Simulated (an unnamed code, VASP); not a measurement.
## NiS2 in two plane-wave programs

One calculation is typed for both programs; each brings its own data sets. How far apart do they land? The cell is taken from a series of runs on this material, whose earlier steps may have relaxed, scaled, displaced or heated it; both programs get it as it stands.

Main program and level: unnamed code; plane waves, with VASP 6.6.1 beside it; PBE.

## 1. The structure

The cell holds 3 atoms: 1 Ni and 2 S. Its edges and angles: a = 3.534 Å, b = 3.534 Å, c = 30.000 Å, α = 90.0°, β = 90.0°, γ = 120.0°. Vacuum lies along c.

As a file:

```cif
data_structure
_symmetry_space_group_name_H-M 'P 1'
_symmetry_Int_Tables_number 1
_cell_length_a 3.5342
_cell_length_b 3.5342
_cell_length_c 30.0000
_cell_angle_alpha 90.000
_cell_angle_beta 90.000
_cell_angle_gamma 120.000
_cell_volume 324.52
loop_
_atom_site_label
_atom_site_type_symbol
_atom_site_fract_x
_atom_site_fract_y
_atom_site_fract_z
_atom_site_occupancy
Ni1 Ni 0.33333 0.66667 0.33333 1
S2 S 0.66667 0.33333 0.36871 1
S3 S 0.66667 0.33333 0.29796 1
```

## 2. VASP: zone-centre phonons, PBE

Second derivatives magnify differences that forces hide, and they need a tight electronic threshold.

Lines of VASP's logs that name or quote its potential files are left out.

INCAR

```
SYSTEM = NiS2
PREC = Accurate
ENCUT = 600
EDIFF = 1E-08
NELM = 120
ISMEAR = 1
SIGMA = 0.2
LREAL = .FALSE.
ALGO = Normal
GGA = PE
NBANDS = 17
LASPH = .TRUE.
LORBIT = 11
LWAVE = .FALSE.
LCHARG = .FALSE.
ISIF = 2
IBRION = 8
GGA_COMPAT = .FALSE.
NELMDL = -8
KPAR = 2
```

POSCAR

```
NiS2
1.0
    3.5342272788      0.0000000000      0.0000000000
   -1.7671136394      3.0607306062      0.0000000000
    0.0000000000      0.0000000000     30.0000000000
Ni S
1 2
Direct
    0.3333333333      0.6666666667      0.3333333333
    0.6666666666      0.3333333334      0.3687095022
    0.6666666666      0.3333333334      0.2979571643
```

KPOINTS

```
Automatic mesh
0
Gamma
18 18 1
0 0 0
```

PAW data sets: Ni and S (PBE family, release 64).

Command:

```sh
mpirun -np 2 vasp_std
```

Numbers of over 12 decimals in the logs are rounded to 6 here.

The program printed:

```text
[banner, memory and clock lines left out]
running    2 mpi-ranks, on    1 nodes
 distrk:  each k-point on    1 cores,    2 groups
 distr:  one band on    1 cores,    1 groups

 POSCAR found type information on POSCAR NiS
 POSCAR found :  2 types and       3 ions
 LDA part: xc-table for (Slater+PW92), standard interpolation
 POSCAR, INCAR and KPOINTS ok, starting setup
 FFT: planning ... GRIDC
 FFT: planning ... GRID_SOFT
 FFT: planning ... GRID
 WAVECAR not read
 entering main loop
       N       E                     dE             d eps       ncg     rms          rms(c)
DAV:   1     0.166520741850E+03    0.16652E+03   -0.76147E+03  1258   0.102E+03
DAV:   2     0.104811106695E+02   -0.15604E+03   -0.14844E+03  1703   0.218E+02
DAV:   3    -0.142517980595E+02   -0.24733E+02   -0.24074E+02  1656   0.908E+01
DAV:   4    -0.151403325409E+02   -0.88853E+00   -0.88083E+00  1754   0.207E+01
DAV:   5    -0.151656241583E+02   -0.25292E-01   -0.25222E-01  1854   0.335E+00
DAV:   6    -0.151666656018E+02   -0.10414E-02   -0.10410E-02  1969   0.602E-01
DAV:   7    -0.151666876211E+02   -0.22019E-04   -0.22019E-04  1907   0.778E-02
DAV:   8    -0.151666888902E+02   -0.12691E-05   -0.12691E-05  2028   0.153E-02    0.176E+01
DAV:   9    -0.193409827663E+02   -0.41743E+01   -0.55134E+01  1312   0.114E+02    0.245E+01
DAV:  10    -0.144239960147E+02    0.49170E+01   -0.70001E+00  1474   0.787E+01    0.103E+01
DAV:  11    -0.148403450107E+02   -0.41635E+00   -0.11911E+01  1821   0.638E+01    0.104E+01
DAV:  12    -0.139392367727E+02    0.90111E+00   -0.79637E+00  1387   0.339E+01    0.167E+00
DAV:  13    -0.139385582822E+02    0.67849E-03   -0.19066E-01  1567   0.363E+00    0.121E+00
DAV:  14    -0.139275166702E+02    0.11042E-01   -0.15672E-02  2035   0.183E+00    0.729E-01
[...]
DAV:  28    -0.139180114902E+02   -0.39834E-05   -0.17733E-07  1721   0.168E-03    0.345E-04
DAV:  29    -0.139180134868E+02   -0.19966E-05   -0.56937E-08  1604   0.790E-04    0.493E-04
DAV:  30    -0.139180141801E+02   -0.69338E-06   -0.75127E-09  1467   0.731E-04    0.956E-05
DAV:  31    -0.139180144427E+02   -0.26259E-06   -0.96257E-10  1360   0.302E-04    0.183E-04
DAV:  32    -0.139180145147E+02   -0.71995E-07    0.10782E-09  1327   0.141E-04    0.646E-05
DAV:  33    -0.139180145581E+02   -0.43323E-07    0.97803E-10  1287   0.168E-04    0.439E-05
DAV:  34    -0.139180145700E+02   -0.11945E-07    0.13378E-09  1247   0.111E-04    0.230E-05
DAV:  35    -0.139180145711E+02   -0.10714E-08    0.14755E-09  1436   0.292E-05
   1 F= -.13918015E+02 E0= -.13920984E+02  d E =0.890963E-02
 Linear response reoptimize wavefunctions to high precision
DAV:   1    -0.139180145736E+02   -0.25102E-08    0.14773E-09  1006   0.288E-05
DAV:   2    -0.139180145736E+02    0.20009E-10    0.14828E-09  1309   0.118E-05
DAV:   3    -0.139180145735E+02    0.10914E-10    0.14851E-09  1294   0.449E-06
 Linear response DOF=           4
 Linear response progress:
  Degree of freedom:   1/  4
       N       E                     dE             d eps       ncg     rms          rms(c)
RMM:   1    -0.198117776539E+00   -0.19812E+00   -0.16083E-01  9153   0.296E+00
RMM:   2    -0.188880308505E+00    0.92375E-02   -0.92199E-03  8123   0.857E-01    0.234E-01
RMM:   3    -0.189080382708E+00   -0.20007E-03   -0.70450E-04  8541   0.186E-01    0.134E-01
RMM:   4    -0.189637078362E+00   -0.55670E-03   -0.16089E-04  9217   0.104E-01    0.201E-02
RMM:   5    -0.189727961573E+00   -0.90883E-04   -0.79468E-06  9705   0.224E-02    0.714E-03
RMM:   6    -0.189728139196E+00   -0.17762E-06   -0.34016E-06  9058   0.831E-03    0.148E-03
RMM:   7    -0.189726105335E+00    0.20339E-05   -0.20902E-06  8670   0.525E-03    0.226E-03
RMM:   8    -0.189724456664E+00    0.16487E-05    0.29970E-08  8095   0.368E-03    0.328E-04
RMM:   9    -0.189722884960E+00    0.15717E-05    0.11830E-07  9867   0.120E-03    0.174E-04
RMM:  10    -0.189722746794E+00    0.13817E-06   -0.81441E-08 10210   0.359E-04    0.882E-05
RMM:  11    -0.189722496374E+00    0.25042E-06    0.42094E-10  9821   0.144E-04    0.245E-05
RMM:  12    -0.189722469154E+00    0.27220E-07   -0.20037E-08 10162   0.521E-05    0.761E-06
RMM:  13    -0.189722496730E+00   -0.27576E-07    0.24231E-09 10395   0.191E-05    0.269E-06
RMM:  14    -0.189722499346E+00   -0.26156E-08   -0.65363E-09 10086   0.919E-06    0.198E-06
 first order change of Fermi-energy  -0.26280E-04
 force on displaced ion       1 direction 1 :  -2.980  -0.001   0.000
 Linear response progress:
  Degree of freedom:   2/  4
       N       E                     dE             d eps       ncg     rms          rms(c)
RMM:   1    -0.200943400485E+00   -0.20094E+00   -0.12994E-01  2169   0.263E+00
RMM:   2    -0.194603646712E+00    0.63398E-02   -0.59827E-03  1829   0.784E-01    0.280E-01
RMM:   3    -0.194810387440E+00   -0.20674E-03   -0.13700E-03  2099   0.257E-01    0.159E-01
RMM:   4    -0.195016672791E+00   -0.20629E-03   -0.32588E-04  2189   0.120E-01    0.817E-02
RMM:   5    -0.195273910394E+00   -0.25724E-03   -0.13137E-04  2234   0.837E-02    0.887E-03
RMM:   6    -0.195303910921E+00   -0.30001E-04   -0.40452E-06  2250   0.134E-02    0.615E-03
RMM:   7    -0.195318635865E+00   -0.14725E-04   -0.23347E-07  2156   0.455E-03    0.300E-03
RMM:   8    -0.195320472885E+00   -0.18370E-05   -0.37193E-07  1915   0.688E-03    0.321E-03
RMM:   9    -0.195318706289E+00    0.17666E-05   -0.12435E-07  1868   0.470E-03    0.535E-04
RMM:  10    -0.195318376788E+00    0.32950E-06   -0.95696E-08  2290   0.130E-03    0.307E-04
RMM:  11    -0.195318708213E+00   -0.33143E-06   -0.27004E-08  2251   0.678E-04    0.337E-04
RMM:  12    -0.195319065278E+00   -0.35706E-06    0.33449E-10  2354   0.350E-04    0.886E-05
RMM:  13    -0.195319318342E+00   -0.25306E-06   -0.57171E-09  2345   0.277E-04    0.607E-05
RMM:  14    -0.195319258752E+00    0.59590E-07   -0.96558E-09  2452   0.192E-04    0.249E-05
RMM:  15    -0.195319278032E+00   -0.19280E-07    0.18307E-09  2390   0.854E-05    0.181E-05
RMM:  16    -0.195319293276E+00   -0.15243E-07   -0.12708E-09  2345   0.937E-05    0.107E-05
RMM:  17    -0.195319285381E+00    0.78945E-08   -0.26107E-08  2445   0.464E-05    0.615E-06
 first order change of Fermi-energy  -0.27212E-05
 force on displaced ion       1 direction 3 :  -0.000   0.000  -1.511
 Linear response progress:
  Degree of freedom:   3/  4
       N       E                     dE             d eps       ncg     rms          rms(c)
RMM:   1    -0.103898812386E+00   -0.10390E+00    0.57328E-03 14231   0.223E+00
RMM:   2    -0.982415352024E-01    0.56573E-02   -0.71993E-03  8984   0.733E-01    0.134E-01
RMM:   3    -0.984751160516E-01   -0.23358E-03   -0.86347E-04  8679   0.193E-01    0.665E-02
RMM:   4    -0.986531322074E-01   -0.17802E-03   -0.36708E-05  9315   0.550E-02    0.253E-02
RMM:   5    -0.987724480752E-01   -0.11932E-03   -0.14689E-06  9789   0.209E-02    0.618E-03
RMM:   6    -0.987582168851E-01    0.14231E-04   -0.55308E-07 10104   0.628E-03    0.222E-03
RMM:   7    -0.987619494151E-01   -0.37325E-05   -0.11421E-06  9072   0.308E-03    0.159E-03
RMM:   8    -0.987623424458E-01   -0.39303E-06    0.59072E-08  8522   0.262E-03    0.866E-04
RMM:   9    -0.987623507928E-01   -0.83470E-08   -0.19015E-07  9512   0.926E-04    0.163E-04
RMM:  10    -0.987621120250E-01    0.23877E-06   -0.18097E-07 10475   0.263E-04    0.695E-05
RMM:  11    -0.987617456170E-01    0.36641E-06    0.56465E-08 10056   0.132E-04    0.389E-05
RMM:  12    -0.987617589005E-01   -0.13283E-07    0.34536E-08  9594   0.747E-05    0.119E-05
RMM:  13    -0.987617887313E-01   -0.29831E-07    0.11735E-08 10144   0.378E-05    0.360E-06
RMM:  14    -0.987617922770E-01   -0.35458E-08    0.16632E-08 10778   0.194E-05    0.180E-06
 first order change of Fermi-energy  -0.35326E-05
 force on displaced ion       2 direction 1 :  -2.441  -0.000  -0.002
 Linear response progress:
  Degree of freedom:   4/  4
       N       E                     dE             d eps       ncg     rms          rms(c)
RMM:   1    -0.143344973986E+00   -0.14334E+00    0.14677E-02  2939   0.223E+00
RMM:   2    -0.141837848835E+00    0.15071E-02   -0.62488E-03  2082   0.616E-01    0.457E-01
RMM:   3    -0.142773199736E+00   -0.93535E-03   -0.36320E-03  1976   0.635E-01    0.351E-01
RMM:   4    -0.143349955951E+00   -0.57676E-03   -0.87542E-03  1945   0.912E-01    0.414E-01
RMM:   5    -0.142186373866E+00    0.11636E-02   -0.21126E-03  1919   0.483E-01    0.453E-02
RMM:   6    -0.142165262130E+00    0.21112E-04   -0.11343E-04  2152   0.666E-02    0.167E-02
RMM:   7    -0.142106396433E+00    0.58866E-04   -0.11279E-05  2217   0.196E-02    0.502E-03
RMM:   8    -0.142091420142E+00    0.14976E-04   -0.15471E-06  2144   0.993E-03    0.235E-03
RMM:   9    -0.142097903030E+00   -0.64829E-05   -0.15905E-07  2238   0.319E-03    0.920E-04
RMM:  10    -0.142096920924E+00    0.98211E-06   -0.32061E-08  2196   0.105E-03    0.371E-04
RMM:  11    -0.142095881525E+00    0.10394E-05   -0.13329E-08  2123   0.647E-04    0.105E-04
RMM:  12    -0.142095004272E+00    0.87725E-06   -0.25703E-08  2340   0.384E-04    0.778E-05
RMM:  13    -0.142094348841E+00    0.65543E-06   -0.34710E-08  2320   0.374E-04    0.529E-05
RMM:  14    -0.142093830735E+00    0.51811E-06    0.19559E-08  2434   0.241E-04    0.251E-05
RMM:  15    -0.142093550461E+00    0.28027E-06   -0.58542E-08  2440   0.132E-04    0.108E-05
RMM:  16    -0.142093547062E+00    0.33990E-08    0.20060E-08  2378   0.552E-05    0.602E-06
 first order change of Fermi-energy  -0.19228E+01
 force on displaced ion       2 direction 3 :   0.000  -0.000 -11.197
 Linear response finished
```

Hardware: 2 MPI ranks of Intel Xeon 6975P-C (Granite Rapids), shared host.

OUTCAR, selected parts (step 2):

```text
ion  position               nearest neighbor table
   1  0.333  0.667  0.333-   2 2.30   2 2.30   2 2.30   3 2.30   3 2.30   3 2.30
   2  0.667  0.333  0.369-   3 2.12   1 2.30   1 2.30   1 2.30
   3  0.667  0.333  0.298-   2 2.12   1 2.30   1 2.30   1 2.30

  LATTYP: Found a hexagonal cell.
 ALAT       =     3.5342272788
 C/A-ratio  =     8.4884184387

 Subroutine GETGRP returns: Found 12 space group operations
 (whereof  6 operations were pure point group operations)

The static configuration has the point symmetry C_3v.
 The point group associated with its full space group is D_3h.

 Found     37 irreducible k-points:

   k-points           NKPTS =     37   k-points in BZ     NKDIM =     37   number of bands    NBANDS=     17

   dimension x,y,z NGX =    28 NGY =   28 NGZ =  240
   dimension x,y,z NGXF=    56 NGYF=   56 NGZF=  480

   ENCUT  =  600.0 eV  44.10 Ry    6.64 a.u.   7.06  7.06 59.92*2*pi/ulx,y,z

   NELECT =      22.0000    total number of electrons

 k-points in reciprocal lattice and weights: Automatic mesh
   0.00000000  0.00000000  0.00000000       0.003
   0.05555556  0.00000000  0.00000000       0.019
   0.11111111  0.00000000  0.00000000       0.019
   0.16666667 -0.00000000  0.00000000       0.019
   0.22222222  0.00000000  0.00000000       0.019
   0.27777778  0.00000000  0.00000000       0.019
   0.33333333  0.00000000  0.00000000       0.019
   0.38888889  0.00000000  0.00000000       0.019
   0.44444444  0.00000000  0.00000000       0.019
[...]
0.33333333  0.27777778  0.00000000       0.037
   0.33333333  0.33333333  0.00000000       0.006

 average (electrostatic) potential at core
       1 -94.0467       2 -95.5152       3 -95.5152

  Total        0.0153794      0.0153794     -0.2940772      0.0000000     -0.0000000      0.0000000
  in kB        0.0759294      0.0759294     -1.4518813      0.0000000     -0.0000000      0.0000000
  external PRESSURE =      -0.4333408 kB  Pullay stress =       0.0000000 kB

  energy-cutoff  :      600.00
  volume of cell :      324.52
      direct lattice vectors                 reciprocal lattice vectors
     3.534227279  0.000000000  0.000000000     0.282947281  0.163359689  0.000000000
    -1.767113639  3.060730606  0.000000000     0.000000000  0.326719378  0.000000000
     0.000000000  0.000000000 30.000000000     0.000000000  0.000000000  0.033333333

 POSITION                                       TOTAL-FORCE (eV/Angst)
 -----------------------------------------------------------------------------------
     -0.00000      2.04049     10.00000        -0.000000      0.000000      0.000000
      1.76711      1.02024     11.06129         0.000000     -0.000000     -0.133468
      1.76711      1.02024      8.93871         0.000000     -0.000000      0.133468
 -----------------------------------------------------------------------------------
    total drift:                               -0.000000      0.000000      0.000003

 Eigenvectors and eigenvalues of the dynamical matrix
 ----------------------------------------------------

   1 f  =   12.836301 THz    80.652859 2PiTHz  428.172920 cm-1    53.086652 meV
             X         Y         Z           dx          dy          dz
     -0.000000  2.040487 10.000000    -0.000000   -0.000000    0.000000
      1.767114  1.020244 11.061285    -0.000000   -0.000000   -0.707107
      1.767114  1.020244  8.938715     0.000000    0.000000    0.707107

   2 f  =    5.097925 THz    32.031205 2PiTHz  170.048462 cm-1    21.083313 meV
             X         Y         Z           dx          dy          dz
     -0.000000  2.040487 10.000000     0.000000   -0.000000   -0.000000
      1.767114  1.020244 11.061285    -0.000010    0.707107    0.000000
      1.767114  1.020244  8.938715     0.000010   -0.707107    0.000000

   3 f  =    5.097925 THz    32.031205 2PiTHz  170.048462 cm-1    21.083313 meV
             X         Y         Z           dx          dy          dz
     -0.000000  2.040487 10.000000     0.000000    0.000000   -0.000000
      1.767114  1.020244 11.061285     0.707107    0.000010    0.000000
      1.767114  1.020244  8.938715    -0.707107   -0.000010    0.000000

   4 f  =    4.861959 THz    30.548591 2PiTHz  162.177502 cm-1    20.107439 meV
             X         Y         Z           dx          dy          dz
     -0.000000  2.040487 10.000000    -0.000010    0.724567   -0.000000
      1.767114  1.020244 11.061285     0.000007   -0.487341    0.000000
      1.767114  1.020244  8.938715     0.000007   -0.487341    0.000000

   5 f  =    4.861959 THz    30.548591 2PiTHz  162.177502 cm-1    20.107439 meV
             X         Y         Z           dx          dy          dz
     -0.000000  2.040487 10.000000     0.724567    0.000010   -0.000000
      1.767114  1.020244 11.061285    -0.487341   -0.000007    0.000000
      1.767114  1.020244  8.938715    -0.487341   -0.000007    0.000000

   6 f  =    3.492658 THz    21.945020 2PiTHz  116.502542 cm-1    14.444468 meV
             X         Y         Z           dx          dy          dz
     -0.000000  2.040487 10.000000     0.000000    0.000000    0.718239
      1.767114  1.020244 11.061285     0.000000    0.000000   -0.492002
      1.767114  1.020244  8.938715    -0.000000   -0.000000   -0.492002

   7 f/i=    0.013842 THz     0.086969 2PiTHz    0.461707 cm-1     0.057244 meV
             X         Y         Z           dx          dy          dz
     -0.000000  2.040487 10.000000    -0.673999   -0.143971   -0.000000
      1.767114  1.020244 11.061285    -0.501043   -0.107026   -0.000000
      1.767114  1.020244  8.938715    -0.501043   -0.107026   -0.000000

   8 f/i=    0.013842 THz     0.086969 2PiTHz    0.461707 cm-1     0.057244 meV
             X         Y         Z           dx          dy          dz
     -0.000000  2.040487 10.000000     0.143971   -0.673999    0.000000
      1.767114  1.020244 11.061285     0.107026   -0.501043    0.000000
      1.767114  1.020244  8.938715     0.107026   -0.501043    0.000000

   9 f/i=    0.021972 THz     0.138051 2PiTHz    0.732891 cm-1     0.090867 meV
             X         Y         Z           dx          dy          dz
     -0.000000  2.040487 10.000000    -0.000000    0.000000    0.695796
      1.767114  1.020244 11.061285    -0.000000    0.000000    0.507872
      1.767114  1.020244  8.938715    -0.000000    0.000000    0.507872

 ELASTIC MODULI CONTR FROM IONIC RELAXATION (kBar)
 Direction    XX          YY          ZZ          XY          YZ          ZX
 --------------------------------------------------------------------------------
 XX         -52.1301    -21.1486    -94.3497      0.0000      0.0000      0.0000
 YY         -21.1486    -52.1301    -94.3497     -0.0000      0.0000      0.0000
 ZZ         -94.3497    -94.3497   -242.9590      0.0000      0.0000      0.0000
 XY           0.0000     -0.0000      0.0000    -15.4908      0.0000      0.0000
 YZ           0.0000      0.0000      0.0000      0.0000    -44.4310      0.0000
 ZX           0.0000      0.0000      0.0000      0.0000      0.0000    -30.4850
 --------------------------------------------------------------------------------
```

[end of part 1 of 2]

[Lines on the potential files, build, host, timing and source positions are cut from VASP's logs without a mark.]

[Logs are printed without paths, hosts, clocks, repeated set-up lines and the standing remarks that a program may print on its own settings, such as how far it seeks lower states.]

[Hosts, paths, dates, database ids (printed as entryN), source tags and the programs' standing remarks are cut or masked in the printed files.]

[VASP runs that did not converge can be left out without a line of their own.]
